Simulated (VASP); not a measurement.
Given:

```
KVF3
1.0
    4.13159     0.00000     0.00000
    0.00000     4.13159     0.00000
    0.00000     0.00000     4.13159
K V F
1 1 3
Direct
  0.00000   0.00000   0.00000
  0.50000   0.50000   0.50000
  0.00000   0.50000   0.50000
  0.50000   0.00000   0.50000
  0.50000   0.50000   0.00000
```

These are r2SCAN meta-GGA, VASP's PBE PAW potentials (set 64) (plane waves; VASP) values and carry that method's errors. Run with 520 eV cut-off, 6×6×6 Γ-centred mesh, tetrahedra with Blöchl corrections, potentials K_sv V_sv F.

The run has a spin-polarised start.

### Question
The job: KVF₃ (space group Pm-3m), 5 atoms, r2SCAN, static run, 520 eV, 6×6×6 Γ-centred mesh, followed in the same run by bands along Γ–X–M–Γ–R–X and R–M with 10 k-points per line. Roughly how much core time does it take on a busy server core?

### Answer
About 10 core-minutes (one run on a shared machine, a rough figure). It had 20 irreducible k-points on the mesh (those of the band lines come on top), 26 bands, up to 1935 plane waves and 19 electronic steps.

The structure comes from a computed database's KVF3 entry (Pm-3m); how it stands against other phases isn't given here. It was relaxed first.
